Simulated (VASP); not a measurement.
All values below come from PBE GGA, VASP's PBE PAW potentials (set 64) (plane waves; VASP).

A VASP calculation is set up with these files.

KPOINTS:
```
Automatic mesh
0
Gamma
  1 1 1
0 0 0
```

File POSCAR:
```
Zn37O36
1.0
  4.9323206951  -8.5430314022   0.0000000000
  4.9323206951   8.5430314022   0.0000000000
  0.0000000000   0.0000000000  10.5847754187
Zn O
37 36
Direct
  0.2222220000   0.1111110000   0.2500000000
  0.1111110000   0.2222220000   0.0000000000
  0.2251520000   0.1150880000   0.7480440000
  0.1076480000   0.2211940000   0.4992570000
  0.2222220000   0.4444440000   0.2500000000
  0.1111110000   0.5555560000   0.0000000000
  0.2260270000   0.4436010000   0.7485920000
  0.1111110000   0.5555560000   0.5000000000
  0.2222220000   0.7777780000   0.2500000000
  0.1111110000   0.8888890000   0.0000000000
  0.2222220000   0.7777780000   0.7500000000
  0.1111110000   0.8888890000   0.5000000000
  0.5555560000   0.1111110000   0.2500000000
  0.4444440000   0.2222220000   0.0000000000
  0.5555560000   0.1111110000   0.7500000000
  0.4461120000   0.2185980000   0.4976930000
  0.5555560000   0.4444440000   0.2500000000
  0.4444440000   0.5555560000   0.0000000000
  0.5499300000   0.4401110000   0.7534730000
  0.4398020000   0.5552580000   0.4992950000
  0.5555560000   0.7777780000   0.2500000000
  0.4444440000   0.8888890000   0.0000000000
  0.5555560000   0.7777780000   0.7500000000
  0.4444440000   0.8888890000   0.5000000000
  0.8888890000   0.1111110000   0.2500000000
  0.7777780000   0.2222220000   0.0000000000
  0.8888890000   0.1111110000   0.7500000000
  0.7777780000   0.2222220000   0.5000000000
  0.8888890000   0.4444440000   0.2500000000
  0.7777780000   0.5555560000   0.0000000000
  0.8888890000   0.4444440000   0.7500000000
  0.7777780000   0.5555560000   0.5000000000
  0.8888890000   0.7777780000   0.2500000000
  0.7777780000   0.8888890000   0.0000000000
  0.8888890000   0.7777780000   0.7500000000
  0.7777780000   0.8888890000   0.5000000000
  0.3350620000   0.3360030000   0.5994460000
  0.2201960000   0.1095710000   0.4385070000
  0.1111110000   0.2222220000   0.1910000000
  0.2222220000   0.1111110000   0.9410000000
  0.1104540000   0.2162290000   0.6890080000
  0.2230370000   0.4445880000   0.4365480000
  0.1111110000   0.5555560000   0.1910000000
  0.2222220000   0.4444440000   0.9410000000
  0.1111110000   0.5555560000   0.6910000000
  0.2222220000   0.7777780000   0.4410000000
  0.1111110000   0.8888890000   0.1910000000
  0.2222220000   0.7777780000   0.9410000000
  0.1111110000   0.8888890000   0.6910000000
  0.5555560000   0.1111110000   0.4410000000
  0.4444440000   0.2222220000   0.1910000000
  0.5555560000   0.1111110000   0.9410000000
  0.4437570000   0.2168020000   0.6917010000
  0.5520270000   0.4441260000   0.4382520000
  0.4444440000   0.5555560000   0.1910000000
  0.5555560000   0.4444440000   0.9410000000
  0.4470010000   0.5578400000   0.6929260000
  0.5555560000   0.7777780000   0.4410000000
  0.4444440000   0.8888890000   0.1910000000
  0.5555560000   0.7777780000   0.9410000000
  0.4444440000   0.8888890000   0.6910000000
  0.8888890000   0.1111110000   0.4410000000
  0.7777780000   0.2222220000   0.1910000000
  0.8888890000   0.1111110000   0.9410000000
  0.7777780000   0.2222220000   0.6910000000
  0.8888890000   0.4444440000   0.4410000000
  0.7777780000   0.5555560000   0.1910000000
  0.8888890000   0.4444440000   0.9410000000
  0.7777780000   0.5555560000   0.6910000000
  0.8888890000   0.7777780000   0.4410000000
  0.7777780000   0.8888890000   0.1910000000
  0.8888890000   0.7777780000   0.9410000000
  0.7777780000   0.8888890000   0.6910000000
```

**INCAR**
```
# general
SYSTEM   =  Zn37O36
PREC     =  Normal
ENCUT    =  400   # plane-wave cut-off (eV)
LREAL    =  Auto   # projection in real space or not
LASPH    =  .TRUE.   # aspherical one-centre terms
ISYM     =  0
NELECT   =  659.0

# electronic loop
EDIFF    =  1E-5
NELM     =  100   # most electronic steps
NELMIN   =  4
ALGO     =  Fast
LMAXMIX  =  4

# smearing
ISMEAR   =  0
SIGMA    =  0.05   # width (eV)

# functional
GGA      =  PE   # PBE

# spin
ISPIN    =  2   # spin-polarised
MAGMOM   =  73*0.0137
NUPDOWN  =  1

# ions
IBRION   =  2
NSW      =  60
ISIF     =  2   # forces and stress, cell fixed
EDIFFG   =  -0.03

# output
LWAVE    =  .TRUE.
LCHARG   =  .FALSE.
LORBIT   =  10
```

POTCAR, in this order: Zn O (PBE.64 set). Program: vasp_gam.

Output of the run:

File OSZICAR:
```
...
RMM:   4    -0.321689903345E+03    0.89320E-04   -0.25025E-03  1595   0.122E-01    0.136E-01
RMM:   5    -0.321689830502E+03    0.72843E-04   -0.63820E-04  1586   0.602E-02    0.538E-02
RMM:   6    -0.321689845987E+03   -0.15484E-04   -0.18787E-04  1564   0.255E-02    0.255E-02
RMM:   7    -0.321689840808E+03    0.51786E-05   -0.43086E-05  1092   0.136E-02
   9 F= -.32168984E+03 E0= -.32168984E+03  d E =-.483082E-01  mag=     1.0000
       N       E                     dE             d eps       ncg     rms          rms(c)
DAV:   1    -0.321688684918E+03    0.11611E-02   -0.11671E+01  1632   0.643E+00    0.509E-01
RMM:   2    -0.321704911254E+03   -0.16226E-01   -0.17336E-01  1584   0.883E-01    0.364E-01
RMM:   3    -0.321705956674E+03   -0.10454E-02   -0.21623E-02  1584   0.313E-01    0.193E-01
RMM:   4    -0.321705866135E+03    0.90539E-04   -0.23961E-03  1592   0.116E-01    0.134E-01
RMM:   5    -0.321705787775E+03    0.78360E-04   -0.66042E-04  1584   0.590E-02    0.483E-02
RMM:   6    -0.321705805869E+03   -0.18094E-04   -0.18073E-04  1568   0.259E-02    0.285E-02
RMM:   7    -0.321705799806E+03    0.60637E-05   -0.48635E-05  1125   0.140E-02
  10 F= -.32170580E+03 E0= -.32170580E+03  d E =-.159590E-01  mag=     1.0000
       N       E                     dE             d eps       ncg     rms          rms(c)
DAV:   1    -0.321705142819E+03    0.66305E-03   -0.12505E+00  1728   0.210E+00    0.163E-01
RMM:   2    -0.321706883783E+03   -0.17410E-02   -0.18563E-02  1584   0.288E-01    0.117E-01
RMM:   3    -0.321706993131E+03   -0.10935E-03   -0.23104E-03  1584   0.102E-01    0.633E-02
RMM:   4    -0.321706982292E+03    0.10840E-04   -0.25467E-04  1585   0.374E-02    0.435E-02
RMM:   5    -0.321706973511E+03    0.87814E-05   -0.73013E-05  1428   0.194E-02
  11 F= -.32170697E+03 E0= -.32170697E+03  d E =-.171327E-01  mag=     1.0000
       N       E                     dE             d eps       ncg     rms          rms(c)
DAV:   1    -0.321700902734E+03    0.60796E-02   -0.12082E+01  1632   0.657E+00    0.499E-01
RMM:   2    -0.321718327310E+03   -0.17425E-01   -0.18866E-01  1584   0.895E-01    0.317E-01
RMM:   3    -0.321719287355E+03   -0.96004E-03   -0.23224E-02  1584   0.326E-01    0.167E-01
RMM:   4    -0.321719201227E+03    0.86128E-04   -0.24603E-03  1588   0.115E-01    0.126E-01
RMM:   5    -0.321719103835E+03    0.97392E-04   -0.69863E-04  1584   0.583E-02    0.391E-02
RMM:   6    -0.321719120677E+03   -0.16842E-04   -0.18146E-04  1548   0.260E-02    0.283E-02
RMM:   7    -0.321719115167E+03    0.55096E-05   -0.46623E-05  1121   0.138E-02
  12 F= -.32171912E+03 E0= -.32171912E+03  d E =-.121417E-01  mag=     1.0000
       N       E                     dE             d eps       ncg     rms          rms(c)
DAV:   1    -0.321715528790E+03    0.35919E-02   -0.34445E+00  1648   0.351E+00    0.263E-01
RMM:   2    -0.321720534318E+03   -0.50055E-02   -0.54148E-02  1584   0.479E-01    0.170E-01
RMM:   3    -0.321720808544E+03   -0.27423E-03   -0.66900E-03  1584   0.174E-01    0.921E-02
RMM:   4    -0.321720779299E+03    0.29245E-04   -0.69996E-04  1589   0.606E-02    0.689E-02
RMM:   5    -0.321720749588E+03    0.29711E-04   -0.20634E-04  1571   0.313E-02    0.217E-02
RMM:   6    -0.321720754492E+03   -0.49043E-05   -0.52433E-05  1245   0.140E-02
  13 F= -.32172075E+03 E0= -.32172075E+03  d E =-.137810E-01  mag=     1.0000
       N       E                     dE             d eps       ncg     rms          rms(c)
DAV:   1    -0.321711062474E+03    0.96871E-02   -0.11432E+01  1640   0.638E+00    0.471E-01
RMM:   2    -0.321728954268E+03   -0.17892E-01   -0.19229E-01  1586   0.884E-01    0.263E-01
RMM:   3    -0.321729869978E+03   -0.91571E-03   -0.22954E-02  1584   0.325E-01    0.149E-01
RMM:   4    -0.321729782697E+03    0.87280E-04   -0.24878E-03  1591   0.114E-01    0.109E-01
RMM:   5    -0.321729664298E+03    0.11840E-03   -0.70936E-04  1584   0.594E-02    0.344E-02
RMM:   6    -0.321729681321E+03   -0.17023E-04   -0.20039E-04  1533   0.265E-02    0.265E-02
RMM:   7    -0.321729675772E+03    0.55491E-05   -0.49836E-05  1108   0.132E-02
  14 F= -.32172968E+03 E0= -.32172968E+03  d E =-.892128E-02  mag=     1.0000
       N       E                     dE             d eps       ncg     rms          rms(c)
DAV:   1    -0.321725318487E+03    0.43628E-02   -0.35816E+00  1648   0.357E+00    0.260E-01
RMM:   2    -0.321730955038E+03   -0.56366E-02   -0.60511E-02  1586   0.496E-01    0.147E-01
RMM:   3    -0.321731241050E+03   -0.28601E-03   -0.72507E-03  1584   0.182E-01    0.855E-02
RMM:   4    -0.321731209203E+03    0.31847E-04   -0.77696E-04  1592   0.627E-02    0.618E-02
RMM:   5    -0.321731169741E+03    0.39462E-04   -0.22834E-04  1571   0.334E-02    0.198E-02
RMM:   6    -0.321731175181E+03   -0.54398E-05   -0.61680E-05  1337   0.150E-02
  15 F= -.32173118E+03 E0= -.32173118E+03  d E =-.104207E-01  mag=     1.0000
       N       E                     dE             d eps       ncg     rms          rms(c)
DAV:   1    -0.321725691549E+03    0.54782E-02   -0.49623E+00  1632   0.421E+00    0.355E-01
RMM:   2    -0.321734188913E+03   -0.84974E-02   -0.91640E-02  1584   0.630E-01    0.240E-01
RMM:   3    -0.321734667871E+03   -0.47896E-03   -0.11191E-02  1584   0.226E-01    0.126E-01
RMM:   4    -0.321734620662E+03    0.47209E-04   -0.12409E-03  1596   0.812E-02    0.923E-02
RMM:   5    -0.321734575733E+03    0.44929E-04   -0.34693E-04  1584   0.417E-02    0.318E-02
RMM:   6    -0.321734584900E+03   -0.91661E-05   -0.96465E-05  1460   0.186E-02
  16 F= -.32173458E+03 E0= -.32173458E+03  d E =-.340972E-02  mag=     1.0000
       N       E                     dE             d eps       ncg     rms          rms(c)
DAV:   1    -0.321734570676E+03    0.50573E-05   -0.38977E-02  1784   0.372E-01    0.296E-02
RMM:   2    -0.321734628557E+03   -0.57881E-04   -0.63175E-04  1580   0.536E-02    0.187E-02
RMM:   3    -0.321734631938E+03   -0.33809E-05   -0.78460E-05  1381   0.189E-02    0.906E-03
RMM:   4    -0.321734631489E+03    0.44869E-06   -0.82632E-06   916   0.673E-03
  17 F= -.32173463E+03 E0= -.32173463E+03  d E =-.345631E-02  mag=     1.0000
       N       E                     dE             d eps       ncg     rms          rms(c)
DAV:   1    -0.321733345582E+03    0.12864E-02   -0.20379E+00  1652   0.269E+00    0.198E-01
RMM:   2    -0.321735993754E+03   -0.26482E-02   -0.29117E-02  1584   0.357E-01    0.131E-01
RMM:   3    -0.321736129071E+03   -0.13532E-03   -0.35516E-03  1584   0.128E-01    0.722E-02
RMM:   4    -0.321736104722E+03    0.24349E-04   -0.40077E-04  1595   0.456E-02    0.487E-02
RMM:   5    -0.321736088565E+03    0.16157E-04   -0.11526E-04  1519   0.237E-02    0.161E-02
RMM:   6    -0.321736091248E+03   -0.26827E-05   -0.31098E-05  1063   0.108E-02
  18 F= -.32173609E+03 E0= -.32173609E+03  d E =-.145976E-02  mag=     1.0000
       N       E                     dE             d eps       ncg     rms          rms(c)
DAV:   1    -0.321736066932E+03    0.21633E-04   -0.15160E-02  1784   0.234E-01    0.194E-02
RMM:   2    -0.321736089738E+03   -0.22806E-04   -0.24919E-04  1566   0.329E-02    0.128E-02
RMM:   3    -0.321736091058E+03   -0.13203E-05   -0.31093E-05  1016   0.119E-02    0.754E-03
RMM:   4    -0.321736090913E+03    0.14478E-06   -0.44107E-06   919   0.594E-03
  19 F= -.32173609E+03 E0= -.32173609E+03  d E =-.145942E-02  mag=     1.0000
       N       E                     dE             d eps       ncg     rms          rms(c)
DAV:   1    -0.321735515974E+03    0.57508E-03   -0.78032E-01  1664   0.167E+00    0.135E-01
RMM:   2    -0.321736734815E+03   -0.12188E-02   -0.13245E-02  1584   0.238E-01    0.909E-02
RMM:   3    -0.321736799634E+03   -0.64819E-04   -0.16120E-03  1584   0.862E-02    0.474E-02
RMM:   4    -0.321736791015E+03    0.86194E-05   -0.17136E-04  1550   0.304E-02    0.329E-02
RMM:   5    -0.321736783432E+03    0.75827E-05   -0.49318E-05  1307   0.162E-02
  20 F= -.32173678E+03 E0= -.32173678E+03  d E =-.692519E-03  mag=     1.0000
```

File OUTCAR:
```
------------------------ aborting loop because EDIFF is reached ----------------------------------------
  FORCE on cell =-STRESS in cart. coord.  units (eV):
  Direction    XX          YY          ZZ          XY          YZ          ZX
  --------------------------------------------------------------------------------------
  Total      -16.1621873    -15.6012616    -20.4832037      0.0131980     -0.0727632      0.0008105
  in kB      -29.0292466    -28.0217561    -36.7903156      0.0237052     -0.1306916      0.0014558
  external PRESSURE =     -31.2804394 kB  Pullay stress =       0.0000000 kB
  volume of cell :      892.02
      direct lattice vectors                 reciprocal lattice vectors
     4.932320695 -8.543031402  0.000000000     0.101372159 -0.058527234  0.000000000
     4.932320695  8.543031402  0.000000000     0.101372159  0.058527234  0.000000000
     0.000000000  0.000000000 10.584775419     0.000000000  0.000000000  0.094475316
  FREE ENERGIE OF THE ION-ELECTRON SYSTEM (eV)
  ---------------------------------------------------
  free  energy   TOTEN  =      -321.7367834322 eV

  energy  without entropy=     -321.7367834322  energy(sigma->0) =     -321.73678343

 total charge

# of ion       s       p       d       tot
------------------------------------------
    1        0.445   0.451   9.889  10.786
    2        0.443   0.452   9.891  10.787
    3        0.461   0.449   9.882  10.792
    4        0.471   0.470   9.884  10.825
    5        0.445   0.452   9.889  10.787
    6        0.446   0.455   9.890  10.791
    7        0.461   0.449   9.883  10.793
    8        0.442   0.445   9.888  10.775
    9        0.444   0.456   9.892  10.792
   10        0.446   0.455   9.890  10.791
   11        0.446   0.458   9.892  10.796
   12        0.442   0.444   9.888  10.774
   13        0.447   0.463   9.895  10.805
   14        0.443   0.452   9.891  10.786
   15        0.440   0.434   9.885  10.758
   16        0.472   0.470   9.884  10.826
   17        0.445   0.451   9.889  10.785
   18        0.443   0.452   9.891  10.787
   19        0.461   0.449   9.882  10.792
   20        0.471   0.470   9.884  10.825
   21        0.447   0.463   9.895  10.805
   22        0.444   0.453   9.891  10.788
   23        0.440   0.434   9.885  10.758
   24        0.449   0.466   9.896  10.810
   25        0.447   0.463   9.895  10.805
   26        0.444   0.453   9.891  10.788
   27        0.440   0.434   9.885  10.758
   28        0.449   0.466   9.896  10.810
   29        0.444   0.456   9.892  10.791
   30        0.446   0.454   9.890  10.790
   31        0.446   0.458   9.892  10.796
   32        0.442   0.444   9.888  10.774
   33        0.444   0.456   9.892  10.792
   34        0.444   0.453   9.891  10.788
   35        0.446   0.458   9.892  10.796
   36        0.449   0.466   9.896  10.811
   37        0.474   0.463   9.898  10.835
   38        1.583   3.429   0.000   5.012
   39        1.575   3.457   0.000   5.032
   40        1.575   3.460   0.000   5.035
   41        1.586   3.415   0.000   5.001
   42        1.583   3.429   0.000   5.012
   43        1.574   3.461   0.000   5.035
   44        1.575   3.460   0.000   5.035
   45        1.575   3.465   0.000   5.040
   46        1.575   3.458   0.000   5.032
   47        1.574   3.461   0.000   5.035
   48        1.574   3.457   0.000   5.031
   49        1.575   3.465   0.000   5.040
   50        1.576   3.475   0.000   5.051
   51        1.575   3.457   0.000   5.032
   52        1.575   3.453   0.000   5.028
   53        1.586   3.415   0.000   5.001
   54        1.583   3.428   0.000   5.011
   55        1.575   3.457   0.000   5.032
   56        1.575   3.460   0.000   5.035
   57        1.586   3.415   0.000   5.001
   58        1.576   3.475   0.000   5.051
   59        1.574   3.464   0.000   5.038
   60        1.575   3.454   0.000   5.029
   61        1.575   3.453   0.000   5.029
   62        1.576   3.475   0.000   5.051
   63        1.574   3.464   0.000   5.038
   64        1.575   3.454   0.000   5.028
   65        1.575   3.454   0.000   5.029
   66        1.575   3.458   0.000   5.032
   67        1.574   3.461   0.000   5.035
   68        1.574   3.457   0.000   5.031
   69        1.575   3.465   0.000   5.040
   70        1.575   3.458   0.000   5.032
   71        1.574   3.464   0.000   5.037
   72        1.574   3.457   0.000   5.032
   73        1.575   3.454   0.000   5.029
--------------------------------------------------
tot         73.361 141.159 365.921 580.441

 magnetization (x)

# of ion       s       p       d       tot
------------------------------------------
    1        0.008   0.001  -0.000   0.009
    2        0.008   0.000  -0.001   0.008
    3        0.008   0.000   0.000   0.009
    4        0.008   0.000  -0.000   0.009
    5        0.008   0.000  -0.000   0.009
    6        0.008   0.000  -0.001   0.008
    7        0.008   0.000   0.000   0.009
    8        0.010   0.001  -0.000   0.010
...
```
(Selected blocks of OUTCAR.)

File CONTCAR:
```
Zn37O36
   1.00000000000000
     4.9323206950999996   -8.5430314022000005    0.0000000000000000
     4.9323206950999996    8.5430314022000005    0.0000000000000000
     0.0000000000000000    0.0000000000000000   10.5847754186999996
  Zn              O
    37    36
Direct
     0.2216809964591067    0.1101763006053912    0.2496118978400555
     0.1094463226682447    0.2212117639883589    0.0052946810428239
     0.2133147700943695    0.0927284001090994    0.7654993840394767
     0.0896121757605121    0.2117401953507317    0.4814152982795087
     0.2215764135469009    0.4448090910266819    0.2494474853987917
     0.1089599856854746    0.5574966194506783    0.0057869505007696
     0.2131290411471988    0.4533059495858003    0.7654822927071001
     0.1099995795663184    0.5561324094896490    0.4999862142372338
     0.2235816147222849    0.7784586926619859    0.2512892028578999
     0.1089725463414532    0.8845601275028561    0.0058835269864252
     0.2216894536989686    0.7772836430310399    0.7513900142719813
     0.1102362570192741    0.8876150201644020    0.5000218480897842
     0.5584709886455609    0.1080875103333807    0.2426028300820504
     0.4453052006191828    0.2210327302263397    0.0054541861938423
     0.5562116678602487    0.1102058929112732    0.7499873151818586
     0.4550488322280153    0.2106416787001951    0.4807288368356845
     0.5559750848842322    0.4446145070618581    0.2496674870306608
     0.4451908020916190    0.5571580064974356    0.0054071278888189
     0.5736238390943528    0.4531772079610423    0.7657720441603402
     0.4543828441548755    0.5770162755462356    0.4812566485306827
     0.5582878497941898    0.7832444636032057    0.2429087310594704
     0.4434761502605292    0.8881731171848273    0.9961295417739841
     0.5561184755959268    0.7784952186837538    0.7498721754600353
     0.4422975933335596    0.8876075602385484    0.5016803207164031
     0.8834336539469533    0.1083131316848464    0.2429269133587149
     0.7784292789814630    0.2230913071596924    0.9961453704530413
     0.8880878576809528    0.1103694122119293    0.7497607481333259
     0.7788430967042098    0.2240566870678962    0.5016829580203860
     0.8879486703551601    0.4429014819398443    0.2514234455667120
     0.7817519535697141    0.5574683225614068    0.0060536291090459
     0.8890225941015315    0.4446716981748263    0.7514165874073017
     0.7780033763484093    0.5556687668555297    0.5001155285804607
     0.8879713140884395    0.7784381148448724    0.2513934523752764
     0.7781779515125599    0.8884290386324192    0.9961872549472872
     0.8890559325645397    0.7772535948439286    0.7516512881007658
     0.7788039254583864    0.8876806052657339    0.5017499450642597
     0.3340589539442104    0.3328727049482885    0.6060159447503539
     0.2247368480580453    0.1162007854318313    0.4443977829330931
     0.1101794660509588    0.2216975462763875    0.1948251552133710
     0.2217541883377146    0.1099328286827197    0.9483846563044452
     0.1199547351662928    0.2265695467436519    0.6872528410835226
     0.2242027856993792    0.4420257317491562    0.4440067966842565
     0.1107555830578232    0.5556008300016054    0.1940352198684649
     0.2216630350683597    0.4447736996304620    0.9484119614508064
     0.1097077564307292    0.5565093301290293    0.6889093127707965
     0.2225653006394078    0.7780159560389814    0.4407601756600251
     0.1108309126720774    0.8886113143881512    0.1941351497962216
     0.2206592455350082    0.7768762384297290    0.9396934400463924
     0.1096766077741168    0.8861107482556423    0.6889721340977242
     0.5618656616765426    0.1045697385675265    0.4332192575956903
     0.4448170323924831    0.2215062809358504    0.1950509779515991
     0.5545990550070821    0.1119781056047326    0.9375296353773157
     0.4405096755055979    0.2258690712557524    0.6874279292073933
     0.5493330204360013    0.4411538217208989    0.4446313785396881
     0.4447214342135836    0.5564001167463342    0.1949531520629678
     0.5563145447141700    0.4446439931267469    0.9485399864153454
     0.4399062249992303    0.5466939172482609    0.6873467173117490
     0.5617494681674089    0.7898469761310787    0.4335407291108010
     0.4425357233941401    0.8877647269280318    0.1848673947672035
     0.5543993738569427    0.7753552433692206    0.9373862095666702
     0.4441580363898939    0.8883670792328185    0.6899920354072703
     0.8767303047749669    0.1047633124765593    0.4335440232189943
     0.7787990571033969    0.2239505596171878    0.1849022103353155
     0.8912225266706653    0.1121510263346250    0.9372903985921022
     0.7780764960148153    0.2222333986044779    0.6900020182176233
     0.8880741919032189    0.4437981164023393    0.4408796660057055
     0.7775520642049003    0.5554638729550936    0.1943006160910376
     0.8895603008163608    0.4459197117954152    0.9397398263787872
     0.7800935972687483    0.5565864040470478    0.6889995860330500
     0.8883451262449135    0.7775364683014341    0.4408084092277437
     0.7785519576205255    0.8880227965943419    0.1849191029606699
     0.8895137341261224    0.7768286364794833    0.9399165326198384
     0.7779148834794427    0.8884958216614066    0.6900704740637830
```

At this cut-off the stress carries a Pulay error, which pulls relaxed volumes low. The cell is charged, with a uniform compensating background. The supercell is sampled at Γ alone, which is coarse: total energies, pressure and levels can be off, energies of defects by several tenths of an eV.

The cell is a supercell with a defect, built from ZnO (wurtzite): Zn_i, charge +1. This is the charge of the whole cell: the unpaired electron isn't held at the interstitial (moment 0.022 μB) but spread over all the Zn atoms, as in a conduction-band state, so this isn't a localised +1 state of the defect.
